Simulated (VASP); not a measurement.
Calculation: PBEsol GGA, VASP's PBE PAW potentials (set 64) (plane waves; VASP).

VASP ran on this input.

### KPOINTS
```
Automatic
0
gamma
  10 10 5
```

POSCAR:
```
BN
1
    1.2655182370    -2.1919421016    -0.0000000000
    1.2655182370     2.1919421016    -0.0000000000
    0.0000000000     0.0000000000     4.1864516791
B N
2 2
Direct
  0.6666670000   0.3333330000   0.5002762889
  0.3333330000   0.6666670000   0.0002762889
  0.6666670000   0.3333330000   0.8747237111
  0.3333330000   0.6666670000   0.3747237111
```

INCAR:
```
# general
SYSTEM  = BN
PREC    = Accurate
ENCUT   = 620
LREAL   = F
LASPH   = T

# electronic loop
EDIFF   = 1E-6
NELM    = 100
ALGO    = Normal

# smearing
ISMEAR  = 0
SIGMA   = 0.05

# functional
GGA     = PS

# ions
IBRION  = 2
NSW     = 40
ISIF    = 3
EDIFFG  = -0.02
PSTRESS = 50

# output
LWAVE   = F
LCHARG  = F
```

POTCAR, in this order: B N (PBE.64 set). Program: vasp_std.

Question: What does the run give for the energy per atom (σ→0), without the pressure–volume term?

Answer: 
```yaml
energy per atom (σ→0): -9.158 eV/atom
```

**OSZICAR**
```
...
DAV:   6    -0.368483615792E+02    0.17417E+01   -0.43603E+00  1276   0.184E+01    0.457E+00
DAV:   7    -0.366737389179E+02    0.17462E+00   -0.23801E-01  1204   0.524E+00    0.267E+00
DAV:   8    -0.366311825012E+02    0.42556E-01   -0.71795E-02  1184   0.239E+00    0.233E-01
DAV:   9    -0.366300866229E+02    0.10959E-02   -0.27494E-03  1296   0.595E-01    0.121E-01
DAV:  10    -0.366301635195E+02   -0.76897E-04   -0.19696E-04  1268   0.142E-01    0.236E-02
DAV:  11    -0.366301613151E+02    0.22044E-05   -0.41312E-05  1308   0.589E-02    0.110E-02
DAV:  12    -0.366301618307E+02   -0.51557E-06   -0.36565E-06  1264   0.191E-02
   1 F= -.35905337E+02 E0= -.35905337E+02  d E =-.359053E+02
```

The compound is BN in the wurtzite structure, a metastable high-pressure form. It was relaxed first under an external pressure of 5 GPa. With PSTRESS set, F and E0 in the last line of OSZICAR include the pressure–volume term and are enthalpies; the energy itself is that of the last DAV line.
